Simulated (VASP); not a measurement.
# GePbO2 (alpha-NaFeO2 type (invented)) in VASP: notebook

GePbO2 (alpha-NaFeO2 type (invented)) is run at these levels: PBEsol, BLYP; tasks: relaxation of the atoms, single point.

Everything below comes from runs of VASP 6.6.1. Logs are shortened: lines on timing, memory, paths and dates and some standing lists are left out, and cuts for length are marked.

### Step 1. The cell of the first run

The structure is monoclinic, space group C2/m (No. 12). The conventional cell has a = 6.021 Å, b = 3.459 Å, c = 6.075 Å, α = 90.00°, β = 109.29°, γ = 90.00°. Within 3.1 Å of Ge (site symmetry 2/m) lie 6 O at 2.37 Å. Within 3.5 Å of Pb (site symmetry 2/m) lie 6 O at 2.56 to 2.57 Å and 6 Pb at 3.46 to 3.47 Å and 6 Ge at 3.50 Å. O (site symmetry m) has 3 Ge at 2.37 Å and 3 Pb at 2.56 to 2.57 Å within 3.1 Å.

### Step 2. Relaxation of the atoms, PBEsol (strain xx of -0.005)

INCAR reads:

```
ALGO = Normal
EDIFF = 1E-6
EDIFFG = -0.002
ENCUT = 520
GGA = PS
IBRION = 2
ISIF = 2
ISMEAR = 0
KPAR = 4
LASPH = T
LCHARG = F
LREAL = F
LWAVE = F
NELM = 100
NSW = 50
PREC = Accurate
SIGMA = 0.01
```

KPOINTS reads:

```
k-points
0
Gamma
  9 9 9
```

POSCAR reads:

```
GePbO2
1.0
    1.7292916609      1.0034241266      5.7337574839
   -1.7292916609      1.0034241266      5.7337574839
    0.0000000000     -2.0068482531      5.7337574839
Ge Pb O
1 1 2
Direct
    1.0000000000      0.0000000000      0.0000000000
    0.5000000000      0.5000000000      0.5000000000
    0.2597555369      0.2597555369      0.2597555369
    0.7402444631      0.7402444631      0.7402444631
```

Potentials or basis: VASP PAW PBE potentials, release 64 (Ge_d, Pb_d, O).

On the command line:

```sh
$ cat potpaw_PBE.64/Ge_d/POTCAR potpaw_PBE.64/Pb_d/POTCAR potpaw_PBE.64/O/POTCAR > POTCAR
$ mpirun -np 4 vasp_std > vasp.out
```

OUTCAR:

```text
EDIFF = 1E-6
   EDIFFG = -0.002
   ENCUT = 520
   GGA = PS
   IBRION = 2
   ISIF = 2
   ISMEAR = 0
   LASPH = T
   LREAL = F
   NELM = 100
   NSW = 50
   PREC = Accurate

 ion  position               nearest neighbor table
   1  0.000  0.000  0.000-   4 2.37   4 2.37   3 2.37   3 2.37   4 2.37   3 2.37   2 3.50   2 3.50
                             2 3.50   2 3.50   2 3.50   2 3.50
   2  0.500  0.500  0.500-   3 2.56   3 2.56   4 2.56   4 2.56   3 2.57   4 2.57   1 3.50   1 3.50
                             1 3.50   1 3.50   1 3.50   1 3.50
   3  0.260  0.260  0.260-   1 2.37   1 2.37   1 2.37   2 2.56   2 2.56   2 2.57
   4  0.740  0.740  0.740-   1 2.37   1 2.37   1 2.37   2 2.56   2 2.56   2 2.57

  LATTYP: Found a base centered monoclinic cell.
 ALAT       =     6.0205447594
 B/A-ratio  =     0.5744635178
 C/A-ratio  =     1.0090146872
 COS(beta)  =    -0.3303552838

  Lattice vectors:

 A1 = (   1.7292916609,   3.0102723797,   0.0000000000)
 A2 = (  -1.7292916609,   3.0102723797,   0.0000000000)
 A3 = (   0.0000000000,  -2.0068482531,   5.7337574839)

Analysis of symmetry for initial positions (statically):
=====================================================================
 Subroutine PRICEL returns:
 Original cell was already a primitive cell.

 Routine SETGRP: Setting up the symmetry group for a
 base centered monoclinic supercell.

 Subroutine GETGRP returns: Found  4 space group operations
 (whereof  4 operations were pure point group operations)
 out of a pool of  4 trial point group operations.

The static configuration has the point symmetry C_2h.

Analysis of symmetry for dynamics (positions and initial velocities):
=====================================================================
 Subroutine PRICEL returns:
 Original cell was already a primitive cell.

 Routine SETGRP: Setting up the symmetry group for a
 base centered monoclinic supercell.

 Subroutine GETGRP returns: Found  4 space group operations
 (whereof  4 operations were pure point group operations)
 out of a pool of  4 trial point group operations.

The dynamic configuration has the point symmetry C_2h.

 Subroutine INISYM returns: Found  4 space group operations
 (whereof  4 operations are pure point group operations),
 and found     1 'primitive' translations

----------------------------------------------------------------------------------------

                                     Primitive cell

  volume of cell :      59.6957

  direct lattice vectors                    reciprocal lattice vectors
     1.729291661  1.003424127  5.733757484     0.289135726  0.166097926  0.058135234
    -1.729291661  1.003424127  5.733757484    -0.289135726  0.166097926  0.058135234
     0.000000000 -2.006848253  5.733757484     0.000000000 -0.332195853  0.058135234

  length of vectors
     6.072337648  6.072337648  6.074818087     0.338478500  0.338478500  0.337244407

  position of ions in fractional coordinates (direct lattice)
     0.000000000  0.000000000  0.000000000
     0.500000000  0.500000000  0.500000000
     0.259755537  0.259755537  0.259755537
     0.740244463  0.740244463  0.740244463

  ion indices of the primitive-cell ions
   primitive index   ion index
                 1           1
                 2           2
                 3           3
                 4           4

----------------------------------------------------------------------------------------

 KPOINTS: k-points

Automatic generation of k-mesh.
 Grid dimensions read from file:
 generate k-points for:    9    9    9

 Generating k-lattice:

  Cartesian coordinates                     Fractional coordinates (reciprocal lattice)
     0.032126192  0.018455325  0.006459470     0.111111111  0.000000000  0.000000000
    -0.032126192  0.018455325  0.006459470     0.000000000  0.111111111  0.000000000
     0.000000000 -0.036910650  0.006459470     0.000000000  0.000000000  0.111111111

  Length of vectors
     0.037608722  0.037608722  0.037471601

  Shift w.r.t. Gamma in fractional coordinates (k-lattice)
     0.000000000  0.000000000  0.000000000

 Subroutine IBZKPT returns following result:
 ===========================================

 Found    205 irreducible k-points:

 Following reciprocal coordinates:
            Coordinates               Weight
  0.000000  0.000000  0.000000      1.000000
  0.111111  0.000000  0.000000      4.000000
  0.222222  0.000000 -0.000000      4.000000
  0.333333  0.000000 -0.000000      4.000000
  0.444444  0.000000 -0.000000      4.000000
  0.111111  0.111111  0.000000      2.000000
[... 16 lines left out ...]
 -0.333333  0.333333  0.000000      2.000000
  0.444444  0.444444 -0.000000      2.000000
 [... further k-points ...]
   k-points           NKPTS =    205   k-points in BZ     NKDIM =    205   number of bands    NBANDS=     24
   number of dos      NEDOS =    301   number of ions     NIONS =      4
   total plane-waves  NPLWV = 110592
   dimension x,y,z NGX =    48 NGY =   48 NGZ =   48
   dimension x,y,z NGXF=    96 NGYF=   96 NGZF=   96
   ions per type =               1   1   2
   NGX,Y,Z   is equivalent  to a cutoff of  13.14, 13.14, 13.14 a.u.
   NGXF,Y,Z  is equivalent  to a cutoff of  26.28, 26.28, 26.27 a.u.
 SYSTEM =  unknown system
   PREC   = accura    normal or accurate (medium, high low for compatibility)
   ISTART =      0    job   : 0-new  1-cont  2-samecut
   ICHARG =      2    charge: 1-file 2-atom 10-const
   ISPIN  =      1    spin polarized calculation?
   LNONCOLLINEAR =      F non collinear calculations
   LSORBIT =      F    spin-orbit coupling
   LASPH  =      T    aspherical Exc in radial PAW
   ENCUT  =  520.0 eV  38.22 Ry    6.18 a.u.  11.29 11.29 11.30*2*pi/ulx,y,z
   NELM   =    100;   NELMIN=  2; NELMDL= -5     # of ELM steps
   EDIFF  = 0.1E-05   stopping-criterion for ELM
   LREAL  =      F    real-space projection
   EDIFFG = -.2E-02   stopping-criterion for IOM
   NSW    =     50    number of steps for IOM
   IBRION =      2    ionic relax: 0-MD 1-quasi-New 2-CG
   NFREE  =      1    steps in history (QN), initial steepest desc. (CG)
   ISIF   =      2    stress and relaxation
   ISYM   =      2    0-nonsym 1-usesym 2-fastsym
   POTIM  = 0.5000    time-step for ionic-motion
   TEBEG  =    0.0;   TEEND  =   0.0 temperature during run
   PSTRESS=    0.0 pullay stress
   NELECT =      40.0000    total number of electrons
   NUPDOWN=      -1.0000    fix difference up-down
   EMIN   =  10.00;   EMAX   =-10.00  energy-range for DOS
   EFERMI =   0.00;   METHOD = LEGACY
   ISMEAR =     0;   SIGMA  =   0.01  broadening in eV -4-tet -1-fermi 0-gaus
   EFERMI_NEDOS =   21; number of points for ismear=-14 and -15
   IALGO  =     38    algorithm
   IMIX   =      4    mixing-type and parameters
     AMIX     =   0.40;   BMIX     =  1.00
     AMIX_MAG =   1.60;   BMIX_MAG =  1.00
  volume/ion in A,a.u.               =      14.92       100.71
  Fermi-wavevector in a.u.,A,eV,Ry     =   1.432563  2.707151 27.922373  2.052237
  Thomas-Fermi vector in A             =   2.552177
   LORBIT       =      0    0 simple, 1 ext, 2 COOP (PROOUT), +10 PAW based schemes
   GGA     = PS    functional components
   LHFCALC =     F    Hartree Fock is set to
   AEXX    =    0.0000 exact exchange contribution
   IVDW    =     0    specifies the selected vdW correction
   LEPSILON=     F    determine dielectric tensor
   LRPA    =     F    only Hartree local field effects (RPA)
 conjugate gradient relaxation of ions
 non-spin polarized calculation
 Gauss-broadening in eV      SIGMA  =   0.01
  energy-cutoff  :      520.00
  volume of cell :       59.70
 maximum number of plane-waves:      1633
 NGX is ok and might be reduce to    48
   NGX = 23   NGY = 23   NGZ = 23

--------------------------------------- Ionic step        1  -------------------------------------------

 number of electron      40.0000001 magnetization

 Free energy of the ion-electron system (eV)
  ---------------------------------------------------
  ext. energy  EPLUGINS =         0.00000000
  ---------------------------------------------------
  free energy    TOTEN  =       -22.48947837 eV

  energy without entropy =      -22.48947837  energy(sigma->0) =      -22.48947837

------------------------ aborting loop because EDIFF is reached ----------------------------------------

  FORCE on cell =-STRESS in cart. coord.  units (eV):
  Direction    XX          YY          ZZ          XY          YZ          ZX
  --------------------------------------------------------------------------------------
  -------------------------------------------------------------------------------------
  Total        0.2465156      0.0953255      0.2807659      0.0000000      0.0243680      0.0000000
  in kB        6.6162456      2.5584467      7.5354919      0.0000000      0.6540136      0.0000000
  external PRESSURE =       5.5700614 kB  Pullay stress =       0.0000000 kB
[... 175 lines left out ...]
  energy  without entropy=      -22.4898404972  energy(sigma->0) =      -22.48984050

--------------------------------------- Ionic step        6  -------------------------------------------

 number of electron      40.0000002 magnetization

 Free energy of the ion-electron system (eV)
  ---------------------------------------------------
  ext. energy  EPLUGINS =         0.00000000
  ---------------------------------------------------
  free energy    TOTEN  =       -22.48984440 eV

  energy without entropy =      -22.48984440  energy(sigma->0) =      -22.48984440

 E-fermi :   6.8408     XC(G=0): -11.3866

 val. band max:        6.7907267672   @ k =  -0.3333  -0.4444   0.1111
 cond. band min:       6.8896997239   @ k =  -0.2222   0.3333   0.3333
 fundamental gap:      0.0989729568
 Fermi energy:         6.8408487686

 k-point     1 :       0.0000    0.0000    0.0000
  band No.  band energies     occupation
      1     -17.7305      2.00000
      2     -17.7112      2.00000
      3     -17.7108      2.00000
      4     -17.7078      2.00000
      5     -17.7062      2.00000
      6     -12.0366      2.00000
[... 637 lines left out ...]
     23      11.3837      0.00000
     24      11.4616      0.00000

 [... further k-points ...]
[... 5 lines left out ...]
  --------------------------------------------------------------------------------------
  -------------------------------------------------------------------------------------
  Total        0.1888394      0.0576100      0.2480869      0.0000000      0.0208032      0.0000000
  in kB        5.0682698      1.5461968      6.6584176      0.0000000      0.5583395      0.0000000
  external PRESSURE =       4.4242947 kB  Pullay stress =       0.0000000 kB
[... 19 lines left out ...]
  FREE ENERGIE OF THE ION-ELECTRON SYSTEM (eV)
  ---------------------------------------------------
  free  energy   TOTEN  =       -22.4898443995 eV

  energy  without entropy=      -22.4898443995  energy(sigma->0) =      -22.48984440

 reached required accuracy - stopping structural energy minimisation
```

Run time: 10 min. Hardware: 4 MPI ranks of Intel Xeon Platinum 8488C (Sapphire Rapids), shared host; peak memory 0.58 GiB.

Results:

```
Free energy               : -22.4898 eV
Energy gained by relaxing : 0.1 meV/atom
Ionic steps               : 6
Pressure after relaxing   : 0.4 GPa
Band gap on the k mesh    : 0.10 eV (least direct gap 0.11 eV)
```

Stress tensor (GPa, compression positive):
```
0.51 0.00 0.00
0.00 0.15 0.06
0.00 0.06 0.67
```

The path:
| step | energy change (eV) | largest force (eV/Å) | pressure (GPa) |
| --- | --- | --- | --- |
| 1 | 0.0000 | 0.0487 | 0.56 |
| 2 | -0.0002 | 0.0329 | 0.50 |
| 3 | -0.0004 | 0.0044 | 0.44 |
| 4 | -0.0004 | 0.0048 | 0.44 |
| 5 | -0.0004 | 0.0039 | 0.44 |
| 6 | -0.0004 | 0.0018 | 0.44 |

Final structure:
```cif
data_structure
_symmetry_space_group_name_H-M 'P 1'
_symmetry_Int_Tables_number 1
_cell_length_a 6.0723
_cell_length_b 6.0723
_cell_length_c 6.0748
_cell_angle_alpha 33.213
_cell_angle_beta 33.213
_cell_angle_gamma 33.092
_cell_volume 59.70
loop_
_atom_site_label
_atom_site_type_symbol
_atom_site_fract_x
_atom_site_fract_y
_atom_site_fract_z
_atom_site_occupancy
Ge1 Ge 0.00000 0.00000 0.00000 1
Pb1 Pb 0.50000 0.50000 0.50000 1
O1 O 0.26058 0.26058 0.25930 1
O2 O 0.73942 0.73942 0.74070 1
```

Caveat: the cell differs from its parent crystal (strain xx of -0.005); the PAW data sets were made with another functional, which shifts forces and pressure a little; spin-orbit coupling is left out, which moves the levels of the heavy elements.

(Part 1 of 2 ends here.)
